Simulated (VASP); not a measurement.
VASP runs on TiAl (L1_0) share one base input (PBE GGA, plane waves, VASP's PBE PAW potentials (set 64)) and change the settings named in each case.

KPOINTS:
```
Automatic mesh
0
Gamma
11 12 8
0 0 0
```

**POSCAR**
```
TiAl
2.8725310
  1.0000000000   0.0000000000   0.0000000000
  0.0000000000   0.9831451775   0.0000000000
  0.0000000000   0.0000000000   1.4193194086
Ti Al
1 1
direct
  0.0000000000   0.0000000000   0.0000000000
  0.5149240000   0.5000000000   0.5000000000
```

**INCAR**
```
# general
SYSTEM   =  TiAl
PREC     =  Accurate
ENCUT    =  400
LREAL    =  .False.
LASPH    =  .True.

# electronic loop
EDIFF    =  1E-6
NELM     =  100
ALGO     =  Normal
LMAXMIX  =  4

# smearing
ISMEAR   =  1
SIGMA    =  0.1

# functional
GGA      =  PE

# ions
ISIF     =  2

# output
LWAVE    =  .False.
LCHARG   =  .False.
```

POTCAR, in this order: Ti_sv Al (PBE.64 set). Program: vasp_std.

| change | E(σ→0) (eV/atom) | pressure (GPa) | largest force (eV/Å) | −TS (eV) |
|---|---|---|---|---|
| base run | -6.1899 | -2.32 | 0.179 | 0.0006 |
| LDAU = .TRUE., LDAUJ = 0 0, LDAUL = 2 -1, LDAUTYPE = 2, LDAUU = 1.0 0 | -5.8095 | -1.21 | 0.184 | 0.0010 |
| LDAU = .TRUE., LDAUJ = 0 0, LDAUL = 2 -1, LDAUTYPE = 2, LDAUU = 2.0 0 | -5.4365 | ___ | ___ | 0.0011 |
| LDAU = .TRUE., LDAUJ = 0 0, LDAUL = 2 -1, LDAUTYPE = 2, LDAUU = 3.0 0 | -5.0712 | ___ | ___ | 0.0007 |
| LDAU = .TRUE., LDAUJ = 0 0, LDAUL = 2 -1, LDAUTYPE = 2, LDAUU = 4.0 0 | -4.7141 | 2.45 | 0.198 | -0.0002 |
| LDAU = .TRUE., LDAUJ = 0 0, LDAUL = 2 -1, LDAUTYPE = 2, LDAUU = 5.0 0 | -4.3663 | 3.83 | 0.205 | -0.0002 |
| LDAU = .TRUE., LDAUJ = 0 0, LDAUL = 2 -1, LDAUTYPE = 2, LDAUU = 6.0 0 | -4.0286 | 5.23 | 0.211 | 0.0004 |
| LDAU = .TRUE., LDAUJ = 0 0, LDAUL = 2 -1, LDAUTYPE = 2, LDAUU = 8.0 0 | -3.3866 | 8.61 | 0.223 | -0.0002 |
| LDAU = .TRUE., LDAUJ = 0 0, LDAUL = 2 -1, LDAUTYPE = 2, LDAUU = 5.0 0, LMAXMIX = 2 | -4.3663 | 3.81 | 0.205 | -0.0002 |

Question: What belongs in the gaps?

Answer: 
- LDAU = .TRUE., LDAUJ = 0 0, LDAUL = 2 -1, LDAUTYPE = 2, LDAUU = 2.0 0, pressure (GPa): -0.05
- LDAU = .TRUE., LDAUJ = 0 0, LDAUL = 2 -1, LDAUTYPE = 2, LDAUU = 2.0 0, largest force (eV/Å): 0.188
- LDAU = .TRUE., LDAUJ = 0 0, LDAUL = 2 -1, LDAUTYPE = 2, LDAUU = 3.0 0, pressure (GPa): 1.15
- LDAU = .TRUE., LDAUJ = 0 0, LDAUL = 2 -1, LDAUTYPE = 2, LDAUU = 3.0 0, largest force (eV/Å): 0.193

Energies of different potentials or functionals have different zeros.

Left out are runs that ran out of time, are held back, or changed the cell or the kind of run, fixed moments of cells without a moment, rows past the twelfth, gaps on odd meshes, pressures of charged cells and columns that move by less than the noise.

The compound is TiAl in the L1_0 structure. The cell was not relaxed at this level, it is distorted from the ideal structure. The electron count is odd and the run is not spin-polarised, which forces a metal.
